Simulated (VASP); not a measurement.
Level of theory: r2SCAN meta-GGA, VASP's PBE PAW potentials (set 64) (plane waves; VASP 6.6.1).

A VASP calculation is set up with these files.

**INCAR**
```
ALGO = Normal
EDIFF = 1E-6
EDIFFG = -0.01
ENCUT = 400
IBRION = 2
ISIF = 3
ISMEAR = 1
LASPH = T
LCHARG = F
LMAXMIX = 6
LMIXTAU = T
LREAL = F
LWAVE = F
METAGGA = R2SCAN
NELM = 100
NSW = 60
PREC = Accurate
SIGMA = 0.1
SYSTEM = Au
```

File POSCAR:
```
Au
1
   -1.6379449779     1.6379449779     1.6379449779
    1.6379449779    -1.6379449779     1.6379449779
    1.6379449779     1.6379449779    -1.6379449779
Au
1
Direct
  0.0000000000   0.0000000000   0.0000000000
```

File KPOINTS:
```
Regular mesh
0
G
  14 14 14
0 0 0
```

POTCAR, in this order: Au (PBE.64 set). Program: vasp_std.

The resulting files:

File OSZICAR:
```
       N       E                     dE             d eps       ncg     rms          rms(c)
DAV:   1    -0.182660747198E+02   -0.18266E+02   -0.50880E+03  2200   0.889E+02
DAV:   2    -0.543145715501E+02   -0.36048E+02   -0.33665E+02  1945   0.175E+02
DAV:   3    -0.545869965234E+02   -0.27242E+00   -0.27227E+00  2114   0.159E+01
DAV:   4    -0.545879182486E+02   -0.92173E-03   -0.92171E-03  2035   0.991E-01
DAV:   5    -0.545879265646E+02   -0.83160E-05   -0.83166E-05  1981   0.944E-02    0.858E+00
DAV:   6    -0.502326705459E+02    0.43553E+01   -0.55617E+00  1884   0.226E+01    0.653E+00
DAV:   7    -0.505346482712E+02   -0.30198E+00   -0.49925E-01  1888   0.515E+00    0.389E+00
DAV:   8    -0.505482153523E+02   -0.13567E-01   -0.11220E-01  1883   0.241E+00    0.382E-01
DAV:   9    -0.505695414033E+02   -0.21326E-01   -0.29650E-02  1892   0.127E+00    0.354E-02
DAV:  10    -0.505703009160E+02   -0.75951E-03   -0.12614E-03  1896   0.344E-01    0.345E-02
DAV:  11    -0.505704530597E+02   -0.15214E-03   -0.43445E-04  1949   0.159E-01    0.358E-02
DAV:  12    -0.505704640728E+02   -0.11013E-04   -0.29347E-05  1902   0.563E-02    0.888E-03
DAV:  13    -0.505704710489E+02   -0.69761E-05   -0.62402E-06  1941   0.253E-02    0.347E-03
DAV:  14    -0.505704723257E+02   -0.12767E-05   -0.37973E-06  1400   0.142E-02    0.104E-03
DAV:  15    -0.505704726336E+02   -0.30795E-06   -0.25985E-07   952   0.498E-03
   1 F= -.50570473E+02 E0= -.50570588E+02  d E =-.505705E+02
       N       E                     dE             d eps       ncg     rms          rms(c)
DAV:   1    -0.505710656879E+02   -0.59336E-03   -0.13407E-02  1885   0.129E+00    0.150E-01
DAV:   2    -0.505704172221E+02    0.64847E-03   -0.25115E-03  1883   0.442E-01    0.503E-02
DAV:   3    -0.505704566627E+02   -0.39441E-04   -0.61481E-05  1895   0.889E-02    0.490E-02
DAV:   4    -0.505704303228E+02    0.26340E-04   -0.14822E-04  1905   0.911E-02    0.171E-02
DAV:   5    -0.505704639943E+02   -0.33672E-04   -0.45339E-05  1873   0.568E-02    0.122E-03
DAV:   6    -0.505704596956E+02    0.42988E-05   -0.85946E-07  1681   0.108E-02    0.710E-04
DAV:   7    -0.505704616124E+02   -0.19169E-05   -0.98555E-08   936   0.413E-03    0.245E-04
DAV:   8    -0.505704608106E+02    0.80179E-06   -0.14332E-08   936   0.117E-03
   2 F= -.50570461E+02 E0= -.50570578E+02  d E =0.118230E-04
       N       E                     dE             d eps       ncg     rms          rms(c)
DAV:   1    -0.505707194465E+02   -0.25783E-03   -0.53004E-03  1885   0.810E-01    0.945E-02
DAV:   2    -0.505704702902E+02    0.24916E-03   -0.98775E-04  1883   0.277E-01    0.322E-02
DAV:   3    -0.505704732508E+02   -0.29606E-05   -0.24082E-05  1890   0.556E-02    0.311E-02
DAV:   4    -0.505704762200E+02   -0.29692E-05   -0.63688E-05  1906   0.600E-02    0.108E-02
DAV:   5    -0.505704762535E+02   -0.33514E-07   -0.20752E-05  1873   0.382E-02    0.658E-04
DAV:   6    -0.505704793768E+02   -0.31233E-05   -0.34421E-07   936   0.682E-03    0.392E-04
DAV:   7    -0.505704782296E+02    0.11472E-05   -0.46463E-08   936   0.254E-03    0.169E-04
DAV:   8    -0.505704787935E+02   -0.56390E-06   -0.65354E-09   936   0.860E-04
   3 F= -.50570479E+02 E0= -.50570595E+02  d E =-.615988E-05
```

OUTCAR:
```
------------------------ aborting loop because EDIFF is reached ----------------------------------------
  FORCE on cell =-STRESS in cart. coord.  units (eV):
  Direction    XX          YY          ZZ          XY          YZ          ZX
  --------------------------------------------------------------------------------------
  Total        0.0014642      0.0014642      0.0014642      0.0000000      0.0000000     -0.0000000
  in kB        0.1335679      0.1335679      0.1335679      0.0000000      0.0000000     -0.0000000
  external PRESSURE =       0.1335679 kB  Pullay stress =       0.0000000 kB
  volume of cell :       17.56
      direct lattice vectors                 reciprocal lattice vectors
    -1.637487543  1.637487543  1.637487543     0.000000000  0.305345834  0.305345834
     1.637487543 -1.637487543  1.637487543     0.305345834  0.000000000  0.305345834
     1.637487543  1.637487543 -1.637487543     0.305345834  0.305345834  0.000000000
 POSITION                                       TOTAL-FORCE (eV/Angst)
 -----------------------------------------------------------------------------------
      0.00000      0.00000      0.00000         0.000000     -0.000000      0.000000
 -----------------------------------------------------------------------------------
    total drift:                               -0.000000     -0.000000      0.000000
  FREE ENERGIE OF THE ION-ELECTRON SYSTEM (eV)
  ---------------------------------------------------
  free  energy   TOTEN  =       -50.5704787935 eV

  energy  without entropy=      -50.5708277957  energy(sigma->0) =      -50.57059513

 reached required accuracy - stopping structural energy minimisation
```
(Selected blocks of OUTCAR.)

File CONTCAR:
```
Au
   1.00000000000000
    -1.6374875429961528    1.6374875429961528    1.6374875429961528
     1.6374875429961528   -1.6374875429961528    1.6374875429961528
     1.6374875429961528    1.6374875429961528   -1.6374875429961528
  Au
     1
Direct
     0.0000000000000000    0.0000000000000000    0.0000000000000000
```

File OUTCAR:
```
 val. band max:        8.8687198533   @ k =  -0.4286   0.4286   0.1429

 cond. band min:       8.9601040287   @ k =   0.3571   0.0714   0.0714


 Fermi energy:         8.9406183995

 k-point     1 :       0.0000    0.0000    0.0000
  band No.  band energies     occupation
      1      -0.9176      2.00000
      2       3.8464      2.00000
      3       3.8464      2.00000
      4       3.8464      2.00000
      5       5.7344      2.00000
      6       5.7344      2.00000
      7      26.2559      0.00000
      8      26.2559      0.00000
      9      26.2559      0.00000

 k-point     2 :       0.0714    0.0000    0.0000
  band No.  band energies     occupation
      1      -0.7276      2.00000
      2       3.7885      2.00000
      3       3.8534      2.00000
      4       3.9787      2.00000
      5       5.6662      2.00000
      6       5.7381      2.00000
      7      26.1930      0.00000
      8      26.2917      0.00000
      9      26.4905      0.00000

 k-point     3 :       0.1429    0.0000    0.0000
  band No.  band energies     occupation
      1      -0.1846      2.00000
      2       3.6296      2.00000
      3       3.8703      2.00000
      4       4.3633      2.00000
      5       5.5208      2.00000
      6       5.7510      2.00000
      7      25.3603      0.00000
      8      26.0905      0.00000
      9      27.1606      0.00000

 k-point     4 :       0.2143    0.0000    0.0000
  band No.  band energies     occupation
      1       0.5975      2.00000
      2       3.4086      2.00000
      3       3.9467      2.00000
      4       4.9616      2.00000
      5       5.4254      2.00000
      6       5.7769      2.00000
      7      22.8825      0.00000
      8      25.1639      0.00000
      9      28.1668      0.00000

 k-point     5 :       0.2857    0.0000    0.0000
  band No.  band energies     occupation
      1       1.3071      2.00000
      2       3.1740      2.00000
      3       4.3677      2.00000
...
```

Unless said otherwise, spin-orbit coupling is left out, though it shifts the bands of the heavy elements here.

The structure comes from a computed database's Au entry (Im-3m). This body-centred cubic cell is hypothetical: gold is face-centred cubic under ordinary conditions. It is a metal, and the space between the printed band edges comes from the finite k-mesh, not from a gap. This run relaxes it. Symmetry was kept, so distortions that lower it aren't found. The start is the result of an earlier pass.
